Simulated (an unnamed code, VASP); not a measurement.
**ZrPtSe3S (1T-ZrSSe under 1T-PtSe2, AB) in two plane-wave programs**

Aim: how closely do two programs agree when they are given the same cell, functional and k mesh? The cell is taken from a series of runs on this material, whose earlier steps may have relaxed, scaled, displaced or heated it; both programs get it as it stands.

Method: plane waves, with VASP 6.6.1 beside it; PBE with D3(BJ), in the unnamed code.

## Step 1: Set-up

The cell holds 6 atoms: 3 Se, 1 Zr, 1 S and 1 Pt. Cell: a = 3.705 Å, b = 3.705 Å, c = 26.590 Å, α = 90.0°, β = 90.0°, γ = 120.0°. Vacuum lies along c.

## Step 2: VASP: single point, PBE with D3(BJ)

With cell and atoms fixed, the geometry can't cause a difference; cores, projectors, grids and the points listed under the comparison can.

Lines of VASP's logs that name or quote its potential files are left out.

File INCAR:

```
SYSTEM = ZrPtSe3S
PREC = Accurate
ENCUT = 400
EDIFF = 1E-06
NELM = 120
ISMEAR = -1
SIGMA = 0.02585
LREAL = .FALSE.
ALGO = Normal
GGA = PE
IVDW = 12
NBANDS = 29
LASPH = .TRUE.
LORBIT = 11
LWAVE = .FALSE.
LCHARG = .FALSE.
ISIF = 2
LDIPOL = .TRUE.
IDIPOL = 3
DIPOL = 0.5 0.5 0.505
LVHAR = .TRUE.
GGA_COMPAT = .FALSE.
EFERMI = MIDGAP
NELMDL = -8
KPAR = 2
```

File POSCAR:

```
ZrPtSe3S
1.0
    3.7047216672      0.0000000000      0.0000000000
   -1.8523608336      3.2083830778      0.0000000000
    0.0000000000      0.0000000000     26.5903638092
Se Zr S Pt
3 1 1 1
Direct
    0.6666666667      0.3333333333      0.3384684792
    0.0000000000      0.0000000000      0.5620672597
    0.6666666667      0.3333333333      0.6615315208
    0.0000000000      0.0000000000      0.4003656337
    0.3333333333      0.6666666667      0.4528057922
    0.3333333333      0.6666666667      0.6116688218
```

File KPOINTS:

```
Automatic mesh
0
Gamma
12 12 1
0 0 0
```

PAW data sets: Se, Zr_sv, S and Pt (PBE family, release 64).

Run with:

```sh
mpirun -np 2 vasp_std
```

Numbers of over 12 decimals in the logs are rounded to 6 here.

What it wrote:

```text
[banner, memory and clock lines left out]
running    2 mpi-ranks, on    1 nodes
 distrk:  each k-point on    1 cores,    2 groups
 distr:  one band on    1 cores,    1 groups

 POSCAR found type information on POSCAR SeZrS Pt
 POSCAR found :  4 types and       6 ions
 LDA part: xc-table for (Slater+PW92), standard interpolation
 POSCAR, INCAR and KPOINTS ok, starting setup
 FFT: planning ... GRIDC
 FFT: planning ... GRID_SOFT
 FFT: planning ... GRID
 WAVECAR not read
 entering main loop
       N       E                     dE             d eps       ncg     rms          rms(c)
DAV:   1     0.325377689806E+03    0.32538E+03   -0.17073E+04  1254   0.105E+03
DAV:   2    -0.236359260362E+01   -0.32774E+03   -0.31894E+03  1464   0.253E+02
DAV:   3    -0.357583252401E+02   -0.33395E+02   -0.32797E+02  1610   0.781E+01
DAV:   4    -0.373757602140E+02   -0.16174E+01   -0.16098E+01  1767   0.155E+01
DAV:   5    -0.374464510165E+02   -0.70691E-01   -0.70675E-01  1560   0.211E+00
DAV:   6    -0.374477377922E+02   -0.12868E-02   -0.12866E-02  1559   0.362E-01
DAV:   7    -0.374477800611E+02   -0.42269E-04   -0.42268E-04  1736   0.583E-02
DAV:   8    -0.374477815713E+02   -0.15101E-05   -0.15102E-05  1407   0.109E-02    0.193E+01
DAV:   9    -0.350006608282E+02    0.24471E+01   -0.10883E+01  1172   0.219E+01    0.986E+00
DAV:  10    -0.348342820384E+02    0.16638E+00   -0.26248E+00  1301   0.119E+01    0.442E+00
DAV:  11    -0.347373541734E+02    0.96928E-01   -0.46393E-01  1271   0.562E+00    0.133E+00
DAV:  12    -0.347407664635E+02   -0.34123E-02   -0.71427E-02  1270   0.142E+00    0.589E-01
DAV:  13    -0.347391351298E+02    0.16313E-02   -0.10787E-02  1492   0.634E-01    0.273E-01
DAV:  14    -0.347389464135E+02    0.18872E-03   -0.29992E-03  1378   0.427E-01    0.129E-01
[...]
DAV:  22    -0.347389464678E+02   -0.12227E-04   -0.14213E-06   977   0.327E-03    0.410E-03
DAV:  23    -0.347389609547E+02   -0.14487E-04   -0.63495E-07   829   0.302E-03    0.114E-03
DAV:  24    -0.347389726219E+02   -0.11667E-04   -0.55175E-07   833   0.267E-03    0.176E-03
DAV:  25    -0.347389782352E+02   -0.56134E-05   -0.16119E-07   752   0.145E-03    0.152E-03
DAV:  26    -0.347389800817E+02   -0.18465E-05   -0.12142E-07   768   0.948E-04    0.113E-03
DAV:  27    -0.347389821102E+02   -0.20285E-05   -0.66686E-08   716   0.887E-04    0.299E-04
DAV:  28    -0.347389833962E+02   -0.12860E-05   -0.93857E-08   754   0.780E-04    0.347E-04
DAV:  29    -0.347389836502E+02   -0.25399E-06   -0.18847E-08   686   0.400E-04
   1 F= -.36768916E+02 E0= -.36768916E+02  d E =-.109266E-05
```

Parts of OUTCAR (step 2):

```text
ion  position               nearest neighbor table
   1  0.667  0.333  0.338-   4 2.70   4 2.70   4 2.70
   2  0.000  0.000  0.562-   6 2.51   6 2.51   6 2.51
   3  0.667  0.333  0.662-   6 2.52   6 2.52   6 2.52
   4  0.000  0.000  0.400-   5 2.55   5 2.55   5 2.55   1 2.70   1 2.70   1 2.70
   5  0.333  0.667  0.453-   4 2.55   4 2.55   4 2.55
   6  0.333  0.667  0.612-   2 2.51   2 2.51   2 2.51   3 2.52   3 2.52   3 2.52

  LATTYP: Found a hexagonal cell.
 ALAT       =     3.7047216672
 C/A-ratio  =     7.1774255120

 Subroutine GETGRP returns: Found  6 space group operations
 (whereof  6 operations were pure point group operations)

The static configuration has the point symmetry C_3v.

 Found     19 irreducible k-points:

   k-points           NKPTS =     19   k-points in BZ     NKDIM =     19   number of bands    NBANDS=     29

   dimension x,y,z NGX =    24 NGY =   24 NGZ =  180
   dimension x,y,z NGXF=    48 NGYF=   48 NGZF=  360

   ENCUT  =  400.0 eV  29.40 Ry    5.42 a.u.   6.04  6.04 43.36*2*pi/ulx,y,z

   NELECT =      46.0000    total number of electrons

 k-points in reciprocal lattice and weights: Automatic mesh
   0.00000000  0.00000000  0.00000000       0.007
   0.08333333  0.00000000  0.00000000       0.042
   0.16666667  0.00000000  0.00000000       0.042
   0.25000000  0.00000000  0.00000000       0.042
   0.33333333  0.00000000  0.00000000       0.042
   0.41666667  0.00000000  0.00000000       0.042
   0.50000000  0.00000000  0.00000000       0.021
   0.08333333  0.08333333  0.00000000       0.042
   0.16666667  0.08333333  0.00000000       0.083
[...]
0.33333333  0.25000000  0.00000000       0.083
   0.33333333  0.33333333  0.00000000       0.014

 dipolmoment           0.000000      0.000000     -0.011747 electrons x Angstroem

 average (electrostatic) potential at core
       1 -58.5426       2 -59.3617       3 -59.3225       4 -85.4622       5 -92.1991
       6 -75.3783

 E-fermi :  -0.8504

 k-point     1 :       0.0000    0.0000    0.0000
  band No.  band energies     occupation
    ...
     19      -1.4740      2.00000
     20      -1.2967      2.00000
     21      -1.2967      2.00000
     22      -1.1942      2.00000
     23      -1.1942      2.00000
     24       0.0172      0.00000
     25       0.0172      0.00000
     26       0.8105      0.00000
     27       1.7213      0.00000
     28       1.7213      0.00000
    ...

 k-point     2 :       0.0833    0.0000    0.0000
  band No.  band energies     occupation
    ...
     19      -1.8189      2.00000
     20      -1.4879      2.00000
     21      -1.4751      2.00000
     22      -1.2356      2.00000
     23      -1.1653      1.99999
     24       0.0913      0.00000
     25       0.2918      0.00000
     26       0.9403      0.00000
     27       1.2561      0.00000
     28       1.6061      0.00000
    ...

 k-point     3 :       0.1667    0.0000    0.0000
  band No.  band energies     occupation
    ...
     19      -2.1508      2.00000
     20      -1.8667      2.00000
     21      -1.4901      2.00000
     22      -1.3119      2.00000
     23      -1.1858      2.00000
     24      -0.0177      0.00000
     25       0.4336      0.00000
     26       0.7697      0.00000
     27       1.2728      0.00000
     28       1.4006      0.00000
    ...

 Edisp (eV)   -2.02993

  Total      -0.03561    -0.03561    -0.03380     0.00000     0.00000     0.00000
  in kB      -0.18053    -0.18053    -0.17136     0.00000     0.00000     0.00000
  external pressure =       -0.18 kB  Pullay stress =        0.00 kB

  energy-cutoff  :      400.00
  volume of cell :      316.06
      direct lattice vectors                 reciprocal lattice vectors
     3.704721667  0.000000000  0.000000000     0.269925811  0.155841740  0.000000000
    -1.852360834  3.208383078  0.000000000     0.000000000  0.311683479  0.000000000
     0.000000000  0.000000000 26.590363809     0.000000000  0.000000000  0.037607609

 POSITION                                       TOTAL-FORCE (eV/Angst)
 -----------------------------------------------------------------------------------
      1.85236      1.06946      9.00000        -0.000000      0.000000     -0.017964
      0.00000      0.00000     14.94557         0.000000     -0.000000     -0.000767
      1.85236      1.06946     17.59036        -0.000000      0.000000      0.001462
      0.00000      0.00000     10.64587        -0.000000      0.000000      0.008666
     -0.00000      2.13892     12.04027        -0.000000      0.000000      0.010081
     -0.00000      2.13892     16.26450         0.000000      0.000000     -0.001477
 -----------------------------------------------------------------------------------
    total drift:                               -0.000000     -0.000000     -0.000638

  FREE ENERGIE OF THE ION-ELECTRON SYSTEM (eV)
  ---------------------------------------------------
  free  energy   TOTEN  =       -36.7689161961 eV

  energy  without entropy=      -36.7689151035  energy(sigma->0) =      -36.76891565

 vacuum level on the upper side and lower side of the slab         4.424         4.603

 total charge
# of ion       s       p       d       tot
------------------------------------------
    1        1.465   2.394   0.028   3.886
    2        1.481   2.246   0.059   3.786
    3        1.477   2.251   0.057   3.784
    4        2.171   6.016   1.461   9.648
    5        1.345   2.420   0.000   3.765
    6        0.679   0.702   8.001   9.381
--------------------------------------------------
tot          8.618  16.028   9.605  34.251

[... 3 further parts left out ...]
```

## Step 3: unnamed code: single point, PBE with D3(BJ)

The unnamed code runs on its default PAW (the set named soft_2) files.

The same cell, functional, mesh and smearing now go to the unnamed code, which takes its cutoff from its data sets.

File input.yaml:

```yaml
crystal:
  lattice:
    - [3.7047216672, 0.0, 0.0]
    - [-1.8523608336, 3.2083830778, 0.0]
    - [0.0, 0.0, 26.5903638092]
  atoms:
    - { symbol: Se, position: [0.6666666667, 0.3333333333, 0.3384684792] }
    - { symbol: Zr, position: [0.0, 0.0, 0.4003656337] }
    - { symbol: S, position: [0.3333333333, 0.6666666667, 0.4528057922] }
    - { symbol: Se, position: [0.0, 0.0, 0.5620672597] }
    - { symbol: Pt, position: [0.3333333333, 0.6666666667, 0.6116688218] }
    - { symbol: Se, position: [0.6666666667, 0.3333333333, 0.6615315208] }
kpoints:
  mp_grid: { grid: [12, 12, 1] }
  band_path:
    path: [[0, 0, 0], [0.5, 0, 0], [0.33333333, 0.33333333, 0], [0, 0, 0]]
    npoints: 16
hamiltonian:
  xc: pbe
  dispersion: d3bj
scf:
  occupations: { method: fermi_dirac, width: 0.02585 }
  convergence: { dr2_threshold: 1.0e-10 }
efield:
  axis: 3
  dipole_correction: true
  ramp_position: 0.97
  ramp_width: 0.06
  amplitude: 0
output:
  dos: { projected: true, e_range: [-6, 5] }
  write_potential: true
  write_density: true
  volumetric_format: npy
  elf: true
```

Run with:

```sh
dft run input.yaml --threads 2 --pin off --max-ram 3072MiB --backend cpu --events-out ev --progress --plain --runs-dir out
```

What it wrote:

```text
Engine: dft, aarch64-unknown-linux-gnu
Pseudopotentials: kind: paw
Pseudopotential: Se, paw, valence charge 16, recommended cutoff 420 eV (normal), Se.paw
Pseudopotential: Zr, paw, valence charge 12, recommended cutoff 420 eV (normal), Zr.paw
Pseudopotential: S, paw, valence charge 6, recommended cutoff 420 eV (normal), S.paw
Pseudopotential: Pt, paw, valence charge 18, recommended cutoff 420 eV (normal), Pt.paw
Functional definition: PBE
  parameter kappa = 0.804
  parameter beta = 0.066725
  exchange = pbe_x(kappa = kappa, mu = beta*pi^2/3)
  correlation = pbe_c(beta = beta)
Crystal: 6 atoms, lattice volume = 316.057 Å³
Basis set: ecut = 420 eV, 6197 PW (Γ)
Bands: 51, of which v1, the nominal top of the filled ones, is band 42 counted from 1 (41 counted from 0)
Symmetry: 6 space group operations
Space group: P3m1 (ITA 156), of the structure as read, at distance tolerance 6.8e-5 Å
k-points: 19 of 144 (time reversal used)
Non-local potential: Se, projectors of the file, l = 0: 2, l = 1: 2, l = 2: 3, l = 3: 1
Non-local potential: Zr, projectors of the file, l = 0: 3, l = 1: 2, l = 2: 2, l = 3: 2
Non-local potential: S, projectors of the file, l = 0: 2, l = 1: 2, l = 2: 2
Non-local potential: Pt, projectors of the file, l = 0: 3, l = 1: 2, l = 2: 2, l = 3: 1
PAW form: soft (Blöchl's): semilocal exchange-correlation on the pseudo side does not see the compensation charge
PAW one-centre angular grid: Se, 590 points (default); XC on 64 Gauss nodes
PAW one-centre angular grid: Zr, 590 points (default); XC on 64 Gauss nodes
PAW one-centre angular grid: S, 110 points (default); XC on 64 Gauss nodes
PAW one-centre angular grid: Pt, 590 points (default); XC on 64 Gauss nodes
Initial density: superposition of atomic densities (neutral atoms: chi_scale 0, normalization atom), corrected by the library's trained network
Initial wavefunctions: pseudopotential atomic-orbital guess
Functional: x = pbe(κ = 0.804, μ = 0.219515), c = pbe(β = 0.066725)
SCF iter   1: F=—  HF=-34023.684590 eV  |F-HF|=—  |Δ(HF+E_count)|=         —  Δρ=1.69e-3  dr2=4.88e-2  ethr=1.77e-3  p=0.030 e·Å  D=1.72e-2 V/Å  ΔV_dip=-0.46 eV  dr2_dipole=5.42e-3  V_vac-E_F(+/−)=4.99/5.45 eV  ⟨swp⟩=7.8  Hψ=3764  notcnv=0  defer=1
efield: sawtooth ramp at fractional position 0.9700 (set: `efield.ramp_position`, or a place that a band, a saddle search or an elastic batch's reference lends), width 0.0600; the density the first Hamiltonian is built on has a dipole p = 0.030 e·Å; the dipole correction subtracts the counter field D = 1.72e-2 V/Å, which shifts the + side's vacuum level by -0.46 eV against the − side's; the planar-averaged density in the ramp window peaks in size at 9.3e-6 e/Å³
preconditioner: auto → Resta (q_TF=auto, 2.188 Å⁻¹)  ε∞=3.3  [insulator: Δε(μ)=0.659 eV  Ē_g=8.433 eV  σ=0.026 eV  W_gap=1.00  n_scr=72 (ndim 8)  ℏωp=12.9 eV  f_vac=0.563  D(μ)=0.00/eV (n_scr^D=0)  ε∞_Penn≈3.3  vacuum switching on, ρ_ref=5.2e-3 e/Å³]
SCF iter   2: F=—  HF=-34023.681027 eV  |F-HF|=—  |Δ(HF+E_count)|=   3.56e-3  Δρ=1.69e-3  dr2=5.24e-2  ethr=5.81e-5  p=0.009 e·Å  D=5.10e-3 V/Å  ΔV_dip=-0.14 eV  dr2_dipole=4.39e-3  V_vac-E_F(+/−)=5.34/5.47 eV  ⟨swp⟩=2.9  Hψ=1573  notcnv=0  defer=68
SCF iter   3: F=—  HF=-34023.677022 eV  |F-HF|=—  |Δ(HF+E_count)|=   4.01e-3  Δρ=6.28e-4  dr2=6.51e-3  ethr=5.81e-5  p=0.019 e·Å  D=1.11e-2 V/Å  ΔV_dip=-0.30 eV  dr2_dipole=1.80e-3  V_vac-E_F(+/−)=5.18/5.48 eV  ⟨swp⟩=2.4  Hψ=1161  notcnv=0  defer=68
SCF iter   4: F=—  HF=-34023.676675 eV  |F-HF|=—  |Δ(HF+E_count)|=   3.48e-4  Δρ=3.48e-4  dr2=1.50e-3  ethr=7.76e-6  p=0.010 e·Å  D=5.94e-3 V/Å  ΔV_dip=-0.16 eV  dr2_dipole=1.90e-4  V_vac-E_F(+/−)=5.26/5.42 eV  ⟨swp⟩=2.0  Hψ=1171  notcnv=0  defer=68
SCF iter   5: F=—  HF=-34023.676571 eV  |F-HF|=—  |Δ(HF+E_count)|=   1.03e-4  Δρ=1.37e-4  dr2=5.98e-5  ethr=1.78e-6  p=0.012 e·Å  D=6.66e-3 V/Å  ΔV_dip=-0.18 eV  dr2_dipole=2.25e-7  V_vac-E_F(+/−)=5.27/5.44 eV  ⟨swp⟩=2.0  Hψ=1147  notcnv=0  defer=68
SCF iter   6: F=—  HF=-34023.676599 eV  |F-HF|=—  |Δ(HF+E_count)|=   2.75e-5  Δρ=5.57e-5  dr2=1.70e-5  ethr=7.12e-8  p=0.011 e·Å  D=6.50e-3 V/Å  ΔV_dip=-0.17 eV  dr2_dipole=1.22e-6  V_vac-E_F(+/−)=5.27/5.45 eV  ⟨swp⟩=2.1  Hψ=1255  notcnv=0  defer=68
SCF iter   7: F=—  HF=-34023.676602 eV  |F-HF|=—  |Δ(HF+E_count)|=   3.38e-6  Δρ=2.66e-5  dr2=3.47e-6  ethr=2.03e-8  p=0.012 e·Å  D=6.62e-3 V/Å  ΔV_dip=-0.18 eV  dr2_dipole=8.40e-8  V_vac-E_F(+/−)=5.27/5.45 eV  ⟨swp⟩=2.0  Hψ=1197  notcnv=0  defer=68
SCF iter   8: F=—  HF=-34023.676662 eV  |F-HF|=—  |Δ(HF+E_count)|=   5.98e-5  Δρ=9.13e-6  dr2=2.31e-7  ethr=4.13e-9  p=0.012 e·Å  D=6.61e-3 V/Å  ΔV_dip=-0.18 eV  dr2_dipole=3.65e-9  V_vac-E_F(+/−)=5.27/5.45 eV  ⟨swp⟩=2.0  Hψ=1229  notcnv=0  defer=68
SCF iter   9: F=—  HF=-34023.676662 eV  |F-HF|=—  |Δ(HF+E_count)|=   4.06e-7  Δρ=2.86e-6  dr2=4.64e-8  ethr=2.74e-10  p=0.012 e·Å  D=6.59e-3 V/Å  ΔV_dip=-0.18 eV  dr2_dipole=7.67e-12  V_vac-E_F(+/−)=5.27/5.45 eV  ⟨swp⟩=2.2  Hψ=1275  notcnv=0  defer=68
SCF iter  10: F=—  HF=-34023.676662 eV  |F-HF|=—  |Δ(HF+E_count)|=   2.64e-8  Δρ=1.18e-6  dr2=7.82e-9  ethr=5.53e-11  p=0.012 e·Å  D=6.59e-3 V/Å  ΔV_dip=-0.18 eV  dr2_dipole=6.76e-12  V_vac-E_F(+/−)=5.27/5.45 eV  ⟨swp⟩=2.0  Hψ=1221  notcnv=0  defer=68
SCF iter  11: F=—  HF=-34023.676662 eV  |F-HF|=—  |Δ(HF+E_count)|=   5.20e-9  Δρ=4.86e-7  dr2=2.05e-9  ethr=9.31e-12  p=0.012 e·Å  D=6.59e-3 V/Å  ΔV_dip=-0.18 eV  dr2_dipole=1.14e-10  V_vac-E_F(+/−)=5.27/5.45 eV  ⟨swp⟩=2.0  Hψ=1252  notcnv=0  defer=68
SCF iter  12: F=—  HF=-34023.676662 eV  |F-HF|=—  |Δ(HF+E_count)|=   1.08e-9  Δρ=4.03e-7  dr2=3.84e-9  ethr=2.45e-12  p=0.012 e·Å  D=6.59e-3 V/Å  ΔV_dip=-0.18 eV  dr2_dipole=8.36e-10  V_vac-E_F(+/−)=5.27/5.45 eV  ⟨swp⟩=2.1  Hψ=1254  notcnv=0  defer=68
SCF iter  13: F=—  HF=-34023.676662 eV  |F-HF|=—  |Δ(HF+E_count)|=  2.55e-10  Δρ=1.32e-7  dr2=1.47e-10  ethr=2.45e-12  p=0.012 e·Å  D=6.59e-3 V/Å  ΔV_dip=-0.18 eV  dr2_dipole=1.54e-11  V_vac-E_F(+/−)=5.27/5.45 eV  ⟨swp⟩=2.0  Hψ=1044  notcnv=0  defer=68
SCF iter  14: F=-34023.676662 eV  HF=-34023.676662 eV  |F-HF|=2.91e-11  |Δ(HF+E_count)|=  6.55e-11  Δρ=4.05e-8  dr2=1.12e-11  ethr=1.00e-12  p=0.012 e·Å  D=6.59e-3 V/Å  ΔV_dip=-0.18 eV  dr2_dipole=3.72e-12  V_vac-E_F(+/−)=5.27/5.45 eV  ⟨swp⟩=12.2  Hψ=2917  notcnv=0
SCF 1 converged in 14 iterations: F = -34023.676662 eV  dr2 = 1.12e-11
  greatest PAW one-centre occupation: 1.000 electrons in one spin orbital (limit 2), on the Pt atom at site 4 (counted from 0), in its partial waves of l = 0
NSCF: frozen V_eff on 49 k-points
efield: sawtooth ramp at fractional position 0.9700 (kept from the solve that this one continues, or follows in the run), width 0.0600; the density the first Hamiltonian is built on has a dipole p = 0.012 e·Å; the dipole correction subtracts the counter field D = 6.59e-3 V/Å, which shifts the + side's vacuum level by -0.18 eV against the − side's; the planar-averaged density in the ramp window peaks in size at 8.5e-6 e/Å³
WARN: The output density's exchange-correlation potential varies sharply where the density is thin. Do not read a vacuum level from v_tot or v_xc, or from such a field of the output density. On a cell that repeats whose density bears no net charge and no dipole along the vacuum's axis use v_es (v_loc + v_h of the components); under efield.dipole_correction with no amplitude use v_es + v_field, which holds any externa [...]
SCF converged after 14 iterations
Free energy (F): -34023.676662 eV
Harris-Foulkes:  -34023.676662 eV  (|F-HF|=2.91e-11)
Internal energy: -34023.676661 eV  (E = F + TS)
E sigma→0 (E₀):  -34023.676662 eV
Entropy (-TS):   -0.000001 eV (-0.000 meV/atom)
Fermi energy:    1.261984 eV
Dipole field:    D = 0.006584 V/Å  (p = 0.011499 e·Å, saw-weighted, corrected)
Work function:   Φ+ = 5.2743 eV   Φ− = 5.4494 eV
Levels:          The Fermi level and band energies are counted from a zero that moves with the ramp; work functions are not
--- Per-component energies (eV) ---
  E_band       = -2297.420025
  E_kinetic    = 1432.678004
  E_local      = -93005.618623  (includes V_loc(G=0)·N_el)
  E_nonlocal   = -1480.544367
  E_hartree    = 45675.573170
  E_xc         = -834.249318
  E_vxc        = -877.021024  (∫ρ·V_xc dr)
  E_paw        = -18742.297476  (= ΣΔE_a)
  E_vpaw       = 282.208187  (= ΣTr[D̂ρ^β])
  E_aug_tail   = -0.001549  (compensation charges beyond the density's cutoff)
  E_efield     = 0.000038  (sawtooth field / dipole correction)
  E_vefield    = -0.266781  (∫n·V_field dr)
  E_ewald      = 32932.813655
  E_disp       = -2.030195  (pairwise vdW)
  E_smearing   = -0.000001  (= −TS)
  E_closure    = -0.000000  (closes the sum)
  Σ components = -34023.676662   (vs F -34023.676662, Δ=0.00e0)
--- Band table (eV; the first three rows and the last of 19) ---
  k-point 0: bands = [... 38 lower, 0.8143, 0.8143, 0.9162, 0.9162, 2.1244, 2.1244, 2.9210, 3.8401, ... 5 higher]
  k-point 1: bands = [... 38 lower, 0.6209, 0.6385, 0.8777, 0.9491, 2.1987, 2.3987, 3.0505, 3.3749, ... 5 higher]
  k-point 2: bands = [... 38 lower, 0.2420, 0.6254, 0.8027, 0.9285, 2.0911, 2.5538, 2.8762, 3.3821, ... 5 higher]
  k-point 18: bands = [... 38 lower, -1.1244, -1.0562, -0.1103, -0.0570, 2.5783, 2.6049, 2.9840, 3.3838, ... 5 higher]
```

Wall time 71 s (2 threads of Arm Neoverse N1, shared host); peak memory 0.86 GiB.

## Step 4: Comparison

Known differences besides the potentials themselves: the data sets hold 84 valence electrons in the unnamed code (on its default PAW (the set named soft_2) files) and 46 in VASP; the cutoff is 420 eV in the unnamed code and 400 eV in VASP. Total energies have different zeros and are not compared.

The two programs side by side:

| quantity | unnamed code | VASP | difference |
| --- | --- | --- | --- |
| gap on the k mesh (eV) | 0.557 | 0.561 | -0.004 |

A gap on the mesh is an upper bound, since the band edges may lie between its points; neither run holds spin-orbit coupling, which can move the band edges of a compound of Pt. Where the cell holds vacuum, a pressure given here is an average over it and none of the material.

## Step 5: Results

* difference in gap on the k mesh (single point, PBE with D3(BJ)): -0.0043 eV

The difference in gap on the k mesh is -0.0043 eV (single point, PBE with D3(BJ)), within the 0.08 eV picked in this series as the mark of a large difference. The data sets hold unlike numbers of valence electrons (84 in the unnamed code and 46 in VASP), so part of the differences may come from the potentials. How closely two codes agree says nothing of how well the functional describes the real material.

[Lines on the potential files, build, host, timing and source positions are cut from VASP's logs without a mark.]

[Logs are printed without paths, hosts, clocks, repeated set-up lines and the standing remarks that a program may print on its own settings, such as how far it seeks lower states.]

[Hosts, paths, dates, database ids (printed as entryN), source tags and the programs' standing remarks are cut or masked in the printed files.]

[VASP runs that did not converge can be left out without a line of their own.]
